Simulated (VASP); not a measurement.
VASP runs on Pb (space group Im-3m) share one base input (PBEsol GGA, plane waves, VASP's PBE PAW potentials (set 64)) and change the settings named in each case.

**POSCAR**
```
Pb
1
   -1.9796600000     1.9796600000     1.9796600000
    1.9796600000    -1.9796600000     1.9796600000
    1.9796600000     1.9796600000    -1.9796600000
Pb
1
Direct
  0.0000000000   0.0000000000   0.0000000000
```

KPOINTS:
```
Automatic mesh
0
gamma
 15 15 15
```

### INCAR
```
ALGO  =  Normal
EDIFF  =  1E-6
ENCUT  =  300
GGA  =  PS
ISIF  =  2
ISMEAR  =  -1
LASPH  =  .TRUE.
LCHARG  =  .FALSE.
LMAXMIX  =  4
LREAL  =  .FALSE.
LWAVE  =  .FALSE.
NELM  =  100
PREC  =  Accurate
SIGMA  =  0.1
SYSTEM  =  Pb
```

POTCAR, in this order: Pb_d (PBE.64 set). Program: vasp_std.

```tsv
change	E(σ→0) (eV/atom)	pressure (GPa)	−TS (eV)
base run	-3.9537	-2.04	-0.0205
GGA removed, POTCAR Pb_d (LDA.64 set)	-4.1928	-3.45	-0.0207
GGA_COMPAT = .FALSE., LNONCOLLINEAR = .TRUE., LSORBIT = .TRUE., MAGMOM = 0.0 0.0 0.0, program vasp_ncl	-4.5062	-1.93	-0.0190
KPOINTS 3×3×3 Γ-centred mesh	-3.8523	-2.81	-0.0257
```
 Energies of different potentials or functionals have different zeros.  Unless said otherwise, spin-orbit coupling is left out, though it shifts the bands of the heavy elements here. At 300 eV the pressure can carry a Pulay error.

Left out are runs that ran out of time, are held back, or changed the cell or the kind of run, fixed moments of cells without a moment, rows past the twelfth, gaps on odd meshes, pressures of charged cells and columns that move by less than the noise.

The structure comes from a computed database's Pb entry (Im-3m); how it stands against other phases isn't given here. The cell was not relaxed at this level.
